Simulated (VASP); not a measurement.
Calculation: PBE GGA, VASP's PBE PAW potentials (set 64) (plane waves; VASP 6.6.1).

VASP ran on this input.

### KPOINTS
```
Automatic mesh
0
Gamma
6 6 5
0 0 0
```

POSCAR:
```
Li3N
1.0
  3.5725500000   0.0000000000   0.0000000000
 -1.7862750000   3.0939190000   0.0000000000
  0.0000000000   0.0000000000   3.8149370000
Li N
3 1
direct
  0.0067250000  -0.0051610000   0.4906010000
  0.3136140000   0.6532080000   0.0094490000
  0.6767910000   0.3283910000   0.0039360000
  0.0028710000   0.0235620000  -0.0039860000
```

### INCAR
```
ALGO = Normal
EDIFF = 1E-6
ENCUT = 400
GGA = PE
ISIF = 2
ISMEAR = 0
LASPH = .TRUE.
LCHARG = .FALSE.
LREAL = .FALSE.
LWAVE = .FALSE.
NELM = 100
PREC = Accurate
SIGMA = 0.01
SYSTEM = Li3N
```

POTCAR, in this order: Li_sv N (PBE.64 set). Program: vasp_std.

What VASP printed:

OUTCAR:
```
 ion  position               nearest neighbor table
   1  0.007  0.995  0.491-   4 1.89   4 1.93
   2  0.314  0.653  0.009-   4 1.95   3 1.97   3 2.09   4 2.11   3 2.13   4 2.14
   3  0.677  0.328  0.004-   4 1.95   2 1.97   4 2.09   2 2.09   2 2.13   4 2.15
   4  0.003  0.024  0.996-   1 1.89   1 1.93   2 1.95   3 1.95   3 2.09   2 2.11   2 2.14   3 2.15
  LATTYP: Found a hexagonal cell.
 ALAT       =     3.5725500000
 C/A-ratio  =     1.0678470560
 Subroutine PRICEL returns:
 Original cell was already a primitive cell.
 Subroutine GETGRP returns: Found  1 space group operations
The static configuration has the point symmetry C_1 .
The dynamic configuration has the point symmetry C_1 .
 Subroutine INISYM returns: Found  1 space group operations
 Subroutine IBZKPT returns following result:
 Found     92 irreducible k-points:

 Following reciprocal coordinates:
            Coordinates               Weight
  0.000000  0.000000  0.000000      1.000000
  0.166667 -0.000000  0.000000      2.000000
  0.000000  0.166667  0.000000      2.000000
 -0.166667  0.166667  0.000000      2.000000
  0.333333 -0.000000  0.000000      2.000000
  0.000000  0.333333  0.000000      2.000000
...
```

**OSZICAR**
```
       N       E                     dE             d eps       ncg     rms          rms(c)
DAV:   1     0.512701412347E+02    0.51270E+02   -0.58473E+03  2032   0.115E+03
DAV:   2    -0.111918575302E+02   -0.62462E+02   -0.58362E+02  2630   0.232E+02
DAV:   3    -0.193950659334E+02   -0.82032E+01   -0.81704E+01  3400   0.719E+01
DAV:   4    -0.199007237580E+02   -0.50566E+00   -0.50524E+00  2862   0.167E+01
DAV:   5    -0.199090614155E+02   -0.83377E-02   -0.83373E-02  2903   0.224E+00    0.101E+01
DAV:   6    -0.157591682488E+02    0.41499E+01   -0.25283E+01  2227   0.233E+01    0.450E+00
DAV:   7    -0.156213903298E+02    0.13778E+00   -0.15103E+00  2825   0.732E+00    0.236E+00
DAV:   8    -0.155450536710E+02    0.76337E-01   -0.33746E-01  2462   0.461E+00    0.109E+00
DAV:   9    -0.155367470772E+02    0.83066E-02   -0.46467E-02  2520   0.136E+00    0.350E-01
DAV:  10    -0.155377478858E+02   -0.10008E-02   -0.38324E-03  2479   0.378E-01    0.806E-02
DAV:  11    -0.155375689263E+02    0.17896E-03   -0.15822E-03  2636   0.190E-01    0.246E-02
DAV:  12    -0.155375758955E+02   -0.69691E-05   -0.11064E-04  2509   0.703E-02    0.142E-02
DAV:  13    -0.155375741594E+02    0.17361E-05   -0.20116E-05  2714   0.281E-02    0.325E-03
DAV:  14    -0.155375740599E+02    0.99410E-07   -0.10737E-06  1815   0.839E-03
   1 F= -.15537574E+02 E0= -.15537574E+02  d E =-.205164-127
```

OUTCAR:
```
------------------------ aborting loop because EDIFF is reached ----------------------------------------
  FORCE on cell =-STRESS in cart. coord.  units (eV):
  Direction    XX          YY          ZZ          XY          YZ          ZX
  --------------------------------------------------------------------------------------
  Total       -0.7703247     -0.8404477     -1.2912570      0.2496946      0.0205684     -0.0050814
  in kB      -29.2691270    -31.9335095    -49.0623842      9.4873532      0.7815142     -0.1930730
  external PRESSURE =     -36.7550069 kB  Pullay stress =       0.0000000 kB
  volume of cell :       42.17
      direct lattice vectors                 reciprocal lattice vectors
     3.572550000  0.000000000  0.000000000     0.279912108  0.161607334  0.000000000
    -1.786275000  3.093919000  0.000000000     0.000000000  0.323214667  0.000000000
     0.000000000  0.000000000  3.814937000     0.000000000  0.000000000  0.262127527
 POSITION                                       TOTAL-FORCE (eV/Angst)
 -----------------------------------------------------------------------------------
     -1.75303      3.07795      1.87161        -0.087560      0.037751      0.350252
     -0.04641      2.02097      0.03605         0.457533      0.559260     -0.185590
      1.83127      1.01602      0.01502        -0.691356      0.131137     -0.194128
     -0.03183      0.07290      3.79973         0.321384     -0.728149      0.029465
 -----------------------------------------------------------------------------------
    total drift:                                0.000258      0.000374      0.000822
  FREE ENERGIE OF THE ION-ELECTRON SYSTEM (eV)
  ---------------------------------------------------
  free  energy   TOTEN  =       -15.5375740599 eV

  energy  without entropy=      -15.5375740599  energy(sigma->0) =      -15.53757406
```
(Selected blocks of OUTCAR.)

At this cut-off the stress carries a Pulay error, which pulls relaxed volumes low.

The structure comes from a computed database's Li3N entry; how it stands against other phases isn't given here. The cell was not relaxed at this level, atoms are displaced from their ideal sites.
